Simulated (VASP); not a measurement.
Computed with RPA correlation on PBE orbitals, VASP's PBE PAW potentials (set 64) (plane waves; VASP 6.6.1).

A VASP calculation is set up with these files.

INCAR:
```
ALGO = ACFDT
ENCUT = 500
ENCUTGW = 300
GGA = PE
ISMEAR = 0
LASPH = .TRUE.
LCHARG = .FALSE.
LREAL = .FALSE.
LWAVE = .FALSE.
NBANDS = 662
NOMEGA = 12
PREC = Normal
SIGMA = 0.01
SYSTEM = NaF
```

### POSCAR
```
NaF
1.0
  0.0000000000   2.3454640000   2.3454640000
  2.3454640000   0.0000000000   2.3454640000
  2.3454640000   2.3454640000   0.0000000000
Na F
1 1
Cart
  0.0000000000   0.0000000000   0.0000000000
  2.3454640000   2.3454640000   2.3454640000
```

**KPOINTS**
```
Automatic
0
G
  6 6 6
```

POTCAR, in this order: Na_sv_GW F_GW_new (PBE.64 set). Program: vasp_std. Read from the step before: WAVECAR, WAVEDER.

Output of the run:

File OSZICAR:
```
energies w=
    0.000    1.285    0.000    4.106    0.000    7.742    0.000   12.967
    0.000   20.968    0.000   33.666    0.000   54.299    0.000   88.509
    0.000  146.673    0.000  250.161    0.000  455.964    0.000 1034.551
NQ=   1    0.0000    0.0000    0.0000,
 performed      13453000 updates of chi_q(r,r)
NQ=   2    0.1667    0.0000    0.0000,
 performed      26906000 updates of chi_q(r,r)
NQ=   3    0.3333    0.0000    0.0000,
 performed      40359000 updates of chi_q(r,r)
NQ=   4    0.5000    0.0000    0.0000,
 performed      53812000 updates of chi_q(r,r)
NQ=   5    0.1667    0.1667    0.0000,
 performed      67265000 updates of chi_q(r,r)
NQ=   6    0.3333    0.1667    0.0000,
 performed      80718000 updates of chi_q(r,r)
NQ=   7    0.5000    0.1667    0.0000,
 performed      94171000 updates of chi_q(r,r)
NQ=   8   -0.3333    0.1667    0.0000,
 performed     107624000 updates of chi_q(r,r)
NQ=   9   -0.1667    0.1667    0.0000,
 performed     121077000 updates of chi_q(r,r)
NQ=  10    0.3333    0.3333    0.0000,
 performed     134530000 updates of chi_q(r,r)
NQ=  11    0.5000    0.3333    0.0000,
 performed     147983000 updates of chi_q(r,r)
NQ=  12   -0.3333    0.3333    0.0000,
 performed     161436000 updates of chi_q(r,r)
NQ=  13    0.5000    0.5000    0.0000,
 performed     174889000 updates of chi_q(r,r)
NQ=  14    0.5000    0.3333    0.1667,
 performed     188342000 updates of chi_q(r,r)
NQ=  15   -0.3333    0.3333    0.1667,
 performed     201795000 updates of chi_q(r,r)
NQ=  16   -0.3333    0.5000    0.1667,
 performed     215248000 updates of chi_q(r,r)
```

**OUTCAR**
```


      cutoff energy     smooth cutoff   RPA   correlation   Hartree contr. to MP2
---------------------------------------------------------------------------------
            300.000           240.000      -17.0638453596      -24.2789200139
            285.714           228.571      -16.7794277029      -23.9063008058
            272.109           217.687      -16.4760256658      -23.5040816913
            259.151           207.321      -16.1535907204      -23.0718554969
            246.811           197.449      -15.8134918750      -22.6111877790
            235.058           188.046      -15.4570814100      -22.1237712163
            223.865           179.092      -15.0852553581      -21.6107340505
            213.204           170.564      -14.7003260399      -21.0752179403
  linear regression
  converged value                          -20.5817827189      -29.0663909266
```
(Selected blocks of OUTCAR.)

The "converged value" is an extrapolation from response cutoffs of 300 eV and below. It lies far below the energy at 300 eV, and these cutoffs are too low to fix it closely, so it is a rough estimate of the absolute correlation energy. Only one k-mesh is shown, so this output alone doesn't tell how well the energy is converged in k-points either.

The compound is NaF in the rock salt structure. This cell is one point of a volume scan, at 1.04 of the reference volume.
